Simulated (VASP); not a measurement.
## AlInSb2: relaxation of cell and atoms with LDA

Crystal: AlInSb2.

```
In Al Sb
1.0
     3.20457    6.40913    3.20457
    -3.20457   -3.20457    6.40913
     6.40913   -6.40913    0.00000
In Al Sb
4 4 8
Direct
  0.00000 0.00000 0.50000
  0.50000 0.25000 0.87500
  0.00000 0.00000 0.00000
  0.50000 0.25000 0.37500
  0.00000 0.50000 0.75000
  0.00000 0.50000 0.25000
  0.50000 0.75000 0.62500
  0.50000 0.75000 0.12500
  0.37500 0.06250 0.59375
  0.37500 0.56250 0.84375
  0.87500 0.31250 0.96875
  0.37500 0.06250 0.09375
  0.37500 0.56250 0.34375
  0.87500 0.31250 0.46875
  0.87500 0.81250 0.71875
  0.87500 0.81250 0.21875
```

The cell comes from a database or a generator and needn't be the stable form of this composition.

- Program: VASP 6.6.1
- Task: relaxation of cell and atoms
- Functional: LDA
- Potentials or basis: VASP PAW LDA potentials, release 64 (In_d, Al, Sb)
- Cutoff: 300 eV
- k mesh: 3 × 3 × 2
- Occupations: gaussian, width 0.02 eV
- Spin: no spin polarisation
- Further INCAR settings: ALGO = Normal; EDIFF = 1e-06; IBRION = 2; EDIFFG = -0.01; NSW = 60; ISIF = 3

| Quantity | Value |
| --- | --- |
| Relaxed volume | 30.89 Å³/atom |
| Relaxed cell | a = 7.683 Å, b = 7.647 Å, c = 8.937 Å, α = 89.99°, β = 106.92°, γ = 99.90° |
| Space group after relaxing (to 0.05 Å) | Cm (No. 8) |
| Energy gained by relaxing | 42.3 meV/atom |
| Ionic steps | 17 |
| Pressure after relaxing | 0.0 GPa |
| Largest force after relaxing | 0.006 eV/Å |
| Band gap on the k mesh | 0.61 eV |

Forces in eV/Å, atoms in the order of the input:
```
In   0.000  0.000  0.001
In   0.000  0.000  0.001
In   0.000  0.000  0.001
In   0.000  0.000  0.001
Al   0.000  0.000 -0.001
Al   0.000  0.000 -0.001
Al  -0.001 -0.001  0.005
Al  -0.001 -0.001  0.005
Sb  -0.001 -0.001  0.004
Sb  -0.001 -0.001 -0.002
Sb   0.003  0.002 -0.004
Sb  -0.001 -0.001  0.004
Sb  -0.001 -0.001 -0.002
Sb   0.003  0.002 -0.004
Sb   0.000  0.000 -0.003
Sb   0.000  0.000 -0.003
```

Step by step:
```
step  energy change (eV)  largest force (eV/Å)  pressure (GPa)  volume (Å³)
   1              0.0000                0.8509           -2.52       526.54
   2             -0.4431                0.7072            0.92       488.10
   3             -0.4433                0.7095            0.85       488.64
   4             -0.6059                0.3160            0.46       490.72
   5             -0.6501                0.3012            0.19       492.54
   6             -0.6666                0.1266           -0.16       495.68
   7             -0.6674                0.1092           -0.25       496.51
   8             -0.6733                0.0542            0.04       493.61
   9             -0.6733                0.0525            0.03       493.81
  10             -0.6742                0.0355            0.01       493.93
  11             -0.6749                0.0458           -0.02       494.14
  12             -0.6756                0.0274            0.01       493.79
  13             -0.6757                0.0311            0.03       493.62
  14             -0.6762                0.0236            0.02       493.79
  15             -0.6763                0.0220            0.01       493.93
  16             -0.6765                0.0106           -0.01       494.06
  17             -0.6765                0.0058           -0.02       494.18
```

Final structure:
```
CELL_PARAMETERS angstrom
3.12637 6.28755 3.11791
-3.13526 -3.13626 6.22967
6.31877 -6.32061 0.00009
ATOMIC_POSITIONS crystal
In 0.99662 0.99585 0.49904
In 0.50351 0.25468 0.87582
In 0.99662 0.99585 0.99904
In 0.50351 0.25468 0.37582
Al 0.00288 0.50314 0.75078
Al 0.00288 0.50314 0.25078
Al 0.49614 0.74489 0.62405
Al 0.49614 0.74489 0.12405
Sb 0.38105 0.05231 0.59525
Sb 0.36932 0.57405 0.84241
Sb 0.88896 0.32713 0.97235
Sb 0.38105 0.05231 0.09525
Sb 0.36932 0.57405 0.34241
Sb 0.88896 0.32713 0.47235
Sb 0.86153 0.79796 0.71531
Sb 0.86153 0.79796 0.21531
```

Levels at points of the mesh, in eV from the valence-band top:
```csv
k point,band 48,band 49,band 50,band 51,band 52,band 53,band 54,band 55,band 56,band 57
"(0.00, 0.00, 0.00)",-0.94,-0.94,-0.03,-0.01,0.00,0.61,0.80,1.66,1.74,2.33
"(0.00, 0.00, 0.50)",-1.53,-1.08,-1.08,-0.47,-0.47,1.97,1.97,2.27,2.27,2.54
```

Run time: 4.6 min on 8 MPI ranks on Intel(R) Xeon(R) Platinum 8488C (Sapphire Rapids), with other jobs on the host, peak memory 0.29 GiB a rank.

Caveat: spin-orbit coupling is left out, which moves the levels of the heavy elements; an odd mesh through Γ misses points on the zone boundary, where band edges often lie.
